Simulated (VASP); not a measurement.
Output of a VASP run:

OSZICAR:
```
       N       E                     dE             d eps       ncg     rms          rms(c)
DAV:   1     0.335280516425E+03    0.33528E+03   -0.16624E+04  1800   0.130E+03
DAV:   2     0.111289255968E+02   -0.32415E+03   -0.31459E+03  1933   0.399E+02
DAV:   3    -0.313703289082E+02   -0.42499E+02   -0.41898E+02  2696   0.139E+02
DAV:   4    -0.336901656011E+02   -0.23198E+01   -0.23153E+01  2678   0.253E+01
DAV:   5    -0.337644850776E+02   -0.74319E-01   -0.74297E-01  2790   0.474E+00    0.258E+01
DAV:   6    -0.360778537770E+02   -0.23134E+01   -0.12476E+02  2391   0.119E+02    0.403E+01
DAV:   7    -0.259676976644E+02    0.10110E+02   -0.26198E+01  2283   0.729E+01    0.864E+00
DAV:   8    -0.261249170330E+02   -0.15722E+00   -0.57081E+00  2579   0.230E+01    0.602E+00
DAV:   9    -0.260004890421E+02    0.12443E+00   -0.61814E-01  2702   0.983E+00    0.239E+00
DAV:  10    -0.259925075820E+02    0.79815E-02   -0.10017E-01  2648   0.249E+00    0.939E-01
DAV:  11    -0.259884566337E+02    0.40509E-02   -0.23081E-02  2792   0.211E+00    0.319E-01
DAV:  12    -0.259888542034E+02   -0.39757E-03   -0.36330E-03  2210   0.469E-01    0.132E-01
DAV:  13    -0.259888849337E+02   -0.30730E-04   -0.42420E-04  2679   0.221E-01    0.602E-02
DAV:  14    -0.259889172858E+02   -0.32352E-04   -0.80394E-05  2168   0.687E-02    0.231E-02
DAV:  15    -0.259889243158E+02   -0.70300E-05   -0.80796E-06  2297   0.321E-02    0.124E-02
DAV:  16    -0.259889250559E+02   -0.74012E-06   -0.34123E-06  1857   0.223E-02
   1 F= -.25988925E+02 E0= -.25988792E+02  d E =-.266905E-03  mag=     2.0001
```

### OUTCAR
```
------------------------ aborting loop because EDIFF is reached ----------------------------------------
  FORCE on cell =-STRESS in cart. coord.  units (eV):
  Direction    XX          YY          ZZ          XY          YZ          ZX
  --------------------------------------------------------------------------------------
  Total       -2.7748868     -2.7748868     -4.3924068      0.0000000      0.0000000      0.0000000
  in kB      -45.3357369    -45.3357369    -71.7625667      0.0000000      0.0000000      0.0000000
  external PRESSURE =     -54.1446802 kB  Pullay stress =       0.0000000 kB
  volume of cell :       98.07
      direct lattice vectors                 reciprocal lattice vectors
    -1.961835000  1.961835000  6.369865000     0.000000000  0.254863431  0.078494599
     1.961835000 -1.961835000  6.369865000     0.254863431  0.000000000  0.078494599
     1.961835000  1.961835000 -6.369865000     0.254863431  0.254863431  0.000000000
 POSITION                                       TOTAL-FORCE (eV/Angst)
 -----------------------------------------------------------------------------------
      0.00000      0.00000      8.33701         0.000000      0.000000     -0.033937
      0.00000      0.00000      4.40272         0.000000      0.000000      0.033937
      0.00000      0.00000      0.00000         0.000000      0.000000      0.000000
      0.00000      0.00000      1.69069         0.000000      0.000000     -0.428975
      0.00000      0.00000     11.04904        -0.000000     -0.000000      0.428975
 -----------------------------------------------------------------------------------
    total drift:                                0.000000     -0.000000      0.000000
  FREE ENERGIE OF THE ION-ELECTRON SYSTEM (eV)
  ---------------------------------------------------
  free  energy   TOTEN  =       -25.9889250559 eV

  energy  without entropy=      -25.9886581507  energy(sigma->0) =      -25.98879160

 total charge

# of ion       s       p       d       tot
------------------------------------------
    1        1.959   5.562   0.038   7.558
    2        1.959   5.562   0.038   7.558
    3        0.628   0.612   8.239   9.479
    4        1.581   3.372   0.000   4.953
    5        1.581   3.372   0.000   4.953
--------------------------------------------------
tot          7.707  18.481   8.314  34.502

 magnetization (x)

# of ion       s       p       d       tot
------------------------------------------
    1        0.000   0.002   0.001   0.003
    2        0.000   0.002   0.001   0.003
    3       -0.007  -0.010   1.200   1.182
    4        0.004   0.325   0.000   0.329
    5        0.004   0.325   0.000   0.329
--------------------------------------------------
tot          0.001   0.644   1.202   1.847
```
(Selected blocks of OUTCAR.)

**POSCAR**
```
K2NiO2
1
   -1.9618350000     1.9618350000     6.3698650000
    1.9618350000    -1.9618350000     6.3698650000
    1.9618350000     1.9618350000    -6.3698650000
K Ni O
2 1 2
Direct
  0.6544100000   0.6544100000   0.0000000000
  0.3455900000   0.3455900000   0.0000000000
  0.0000000000   0.0000000000   0.0000000000
  0.1327100000   0.1327100000   0.0000000000
  0.8672900000   0.8672900000   0.0000000000
```

**Question.** Reconstruct the remaining input files.

**Answer.** This is not unique; one that fits is the input of the run itself, LDA (Ceperley-Alder, Perdew-Zunger), plane waves, VASP's LDA PAW potentials (set 64).

**INCAR**
```
SYSTEM=K2NiO2
PREC=Accurate; ENCUT=400; LREAL=.FALSE.
LASPH=.TRUE.
EDIFF=1E-6; NELM=100; ALGO=Normal
LMAXMIX=4
ISMEAR=-1; SIGMA=0.05
ISPIN=2
ISIF=2
LWAVE=.FALSE.; LCHARG=.FALSE.; LORBIT=11
```

File KPOINTS:
```
Automatic
0
gamma
  5 5 5
```

POTCAR, in this order: K_sv Ni O (LDA.64 set). Program: vasp_std. The INCAR's line for the spin-polarised start is left out here.

At this cut-off the stress carries a Pulay error, which pulls relaxed volumes low. The run has a spin-polarised start. Other spin orders were not tried in this run.

The structure comes from a computed database's K2NiO2 entry; how it stands against other phases isn't given here. The cell was not relaxed at this level. The k-mesh is coarse (spacing up to 0.45 per Å, 2π included), so the numbers may not be converged in it. The run is one of a series of settings (GGA removed, POTCAR K_sv Ni O (LDA.64 set) against the base run), some of them coarse on purpose.
